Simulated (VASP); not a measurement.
Level of theory: PBE GGA, VASP's PBE PAW potentials (set 64) (plane waves; VASP 6.6.1).

A VASP calculation is set up with these files.

### INCAR
```
LORBIT = 11
ALGO = Normal   # blocked Davidson
LWAVE = F
GGA = PE
PREC = Accurate
SYSTEM = La
EDIFF = 1E-7   # SCF stop (eV)
LMAXMIX = 6
ENCUT = 520   # plane-wave cut-off (eV)
ISMEAR = 0
NELM = 100   # most electronic steps
LCHARG = F
ICHARG = 11   # fixed density
LASPH = T   # aspherical one-centre terms
LREAL = F   # projection in real space or not
SIGMA = 0.05   # width (eV)
```

POSCAR:
```
La
1
    1.8876883271    -3.2695723200    -0.0000000000
    1.8876883271     3.2695723200     0.0000000000
   -0.0000000000     0.0000000000    12.0719111160
La
4
Direct
  0.0000000000   0.0000000000   0.5000000000
  0.0000000000   0.0000000000   0.0000000000
  0.3333330000   0.6666670000   0.2500000000
  0.6666670000   0.3333330000   0.7500000000
```

### KPOINTS
```
k-points along high-symmetry lines
10
Line-mode
Reciprocal
  0.000000   0.000000   0.000000 ! GAMMA
 -0.000000   0.500000   0.000000 ! M

 -0.000000   0.500000   0.000000 ! M
 -0.333333   0.666667   0.000000 ! K

 -0.333333   0.666667   0.000000 ! K
  0.000000   0.000000   0.000000 ! GAMMA

  0.000000   0.000000   0.000000 ! GAMMA
  0.000000   0.000000   0.500000 ! A

  0.000000   0.000000   0.500000 ! A
 -0.000000   0.500000   0.500000 ! L

 -0.000000   0.500000   0.500000 ! L
 -0.333333   0.666667   0.500000 ! H

 -0.333333   0.666667   0.500000 ! H
  0.000000   0.000000   0.500000 ! A

 -0.000000   0.500000   0.500000 ! L
 -0.000000   0.500000   0.000000 ! M

 -0.333333   0.666667   0.500000 ! H
 -0.333333   0.666667   0.000000 ! K
```

POTCAR, in this order: La (PBE.64 set). Program: vasp_std. Read from the step before: CHGCAR.

Output

### OUTCAR
```
 ion  position               nearest neighbor table
   1  0.000  0.000  0.500-
   2  0.000  0.000  0.000-
   3  0.333  0.667  0.250-
   4  0.667  0.333  0.750-
  LATTYP: Found a hexagonal cell.
 ALAT       =     3.7753768522
 C/A-ratio  =     3.1975380442
 Subroutine PRICEL returns:
 Original cell was already a primitive cell.
 Subroutine GETGRP returns: Found 24 space group operations
The static configuration has the point symmetry D_3d.
 The point group associated with its full space group is D_6h.
The dynamic configuration has the point symmetry D_3d.
 Subroutine INISYM returns: Found 24 space group operations
   k-points           NKPTS =     90   k-points in BZ     NKDIM =     90   number of bands    NBANDS=     26
   number of dos      NEDOS =    301   number of ions     NIONS =      4
   total plane-waves  NPLWV =  70560
   dimension x,y,z NGX =    28 NGY =   28 NGZ =   90
   dimension x,y,z NGXF=    56 NGYF=   56 NGZF=  180
   ions per type =               4
   PREC   = accura    normal or accurate (medium, high low for compatibility)
   ISTART =      0    job   : 0-new  1-cont  2-samecut
   ICHARG =     11    charge: 1-file 2-atom 10-const
   ISPIN  =      1    spin polarized calculation?
   LNONCOLLINEAR =      F non collinear calculations
   LSORBIT =      F    spin-orbit coupling
   INIWAV =      1    electr: 0-lowe 1-rand  2-diag
   ENCUT  =  520.0 eV  38.22 Ry    6.18 a.u.   7.02  7.02 22.45*2*pi/ulx,y,z
   NELM   =    100;   NELMIN=  2; NELMDL= -5     # of ELM steps
   EDIFF  = 0.1E-06   stopping-criterion for ELM
   LREAL  =      F    real-space projection
   NLSPLINE    = F    spline interpolate recip. space projectors
   LMAXMIX     =    6 max onsite mixed and CHGCAR
   VOSKOWN=      0    Vosko Wilk Nusair interpolation
   EDIFFG = 0.1E-05   stopping-criterion for IOM
   NSW    =      0    number of steps for IOM
   NBLOCK =      1;   KBLOCK =      1    inner block; outer block
   IBRION =     -1    ionic relax: 0-MD 1-quasi-New 2-CG
   NFREE  =      0    steps in history (QN), initial steepest desc. (CG)
...
```

File OSZICAR:
```
       N       E                     dE             d eps       ncg     rms          rms(c)
DAV:   1     0.570696138596E+03    0.57070E+03   -0.15044E+04  4696   0.230E+03
DAV:   2     0.117577272641E+03   -0.45312E+03   -0.44736E+03  7160   0.447E+02
DAV:   3    -0.320873696489E+01   -0.12079E+03   -0.11966E+03  8532   0.278E+02
DAV:   4    -0.179806318757E+02   -0.14772E+02   -0.14499E+02  8638   0.977E+01
DAV:   5    -0.198843944823E+02   -0.19038E+01   -0.18378E+01  9168   0.329E+01
DAV:   6    -0.201549587520E+02   -0.27056E+00   -0.25711E+00  9064   0.112E+01
DAV:   7    -0.201941633627E+02   -0.39205E-01   -0.37553E-01  9016   0.361E+00
DAV:   8    -0.202012137713E+02   -0.70504E-02   -0.69222E-02  9056   0.128E+00
DAV:   9    -0.202026273598E+02   -0.14136E-02   -0.13851E-02  9000   0.418E-01
DAV:  10    -0.202029487150E+02   -0.32136E-03   -0.31458E-03  9160   0.163E-01
DAV:  11    -0.202030237505E+02   -0.75036E-04   -0.73118E-04  7808   0.630E-02
DAV:  12    -0.202030409019E+02   -0.17151E-04   -0.16769E-04  7088   0.276E-02
DAV:  13    -0.202030447624E+02   -0.38605E-05   -0.38061E-05  6408   0.118E-02
DAV:  14    -0.202030456141E+02   -0.85173E-06   -0.84445E-06  4936   0.593E-03
DAV:  15    -0.202030457937E+02   -0.17954E-06   -0.17956E-06  4784   0.375E-03
DAV:  16    -0.202030458333E+02   -0.39666E-07   -0.39559E-07  4704   0.235E-03
   1 F= -.20203046E+02 E0= -.20199369E+02  d E =-.735292E-02
```

**OUTCAR**
```
 val. band max:        7.9226961949   @ k =  -0.2963   0.6481   0.0000

 cond. band min:       7.9440230837   @ k =  -0.3333   0.6667   0.2778



 k-point     1 :       0.0000    0.0000    0.0000
  band No.  band energies     occupation
      1     -25.0454      2.00000
      2     -24.9431      2.00000
      3     -24.9420      2.00000
      4     -24.8362      2.00000
      5      -9.4410      2.00000
      6      -8.7771      2.00000
      7      -8.7734      2.00000
      8      -8.2517      2.00000
      9      -8.2517      2.00000
     10      -8.1595      2.00000
     11      -8.1595      2.00000
     12      -8.1518      2.00000
     13      -8.1518      2.00000
     14      -8.0568      2.00000
     15      -8.0568      2.00000
     16      -8.0188      2.00000
     17       4.6557      2.00000
     18       5.9765      2.00000
     19       5.9832      2.00000
     20       6.0935      2.00000
     21       8.3455      0.00000
     22       8.4781      0.00000
     23       9.0742      0.00000
     24       9.1167      0.00000
     25       9.1391      0.00000
     26       9.1594      0.00000

 k-point     2 :       0.0000    0.0556    0.0000
  band No.  band energies     occupation
      1     -25.0405      2.00000
      2     -24.9395      2.00000
      3     -24.9384      2.00000
      4     -24.8340      2.00000
      5      -9.4282      2.00000
      6      -8.7816      2.00000
      7      -8.7778      2.00000
      8      -8.2840      2.00000
      9      -8.2622      2.00000
     10      -8.1820      2.00000
     11      -8.1747      2.00000
     12      -8.1667      2.00000
     13      -8.1590      2.00000
     14      -8.0903      2.00000
     15      -8.0606      2.00000
     16      -8.0245      2.00000
     17       4.7375      2.00000
     18       6.0526      2.00000
     19       6.0584      2.00000
     20       6.1701      2.00000
     21       8.2361      0.00000
     22       8.4142      0.00000
     23       8.8088      0.00000
...
```

The density is held fixed in this step, so its total energy and stress have no physical meaning.

The crystal is La in the dhcp structure. It was relaxed first. It is a metal: the number of filled bands changes along the path. The band maximum and minimum in the log are only the highest filled and lowest empty levels at the sampled k-points, so the small difference between them isn't a band gap.
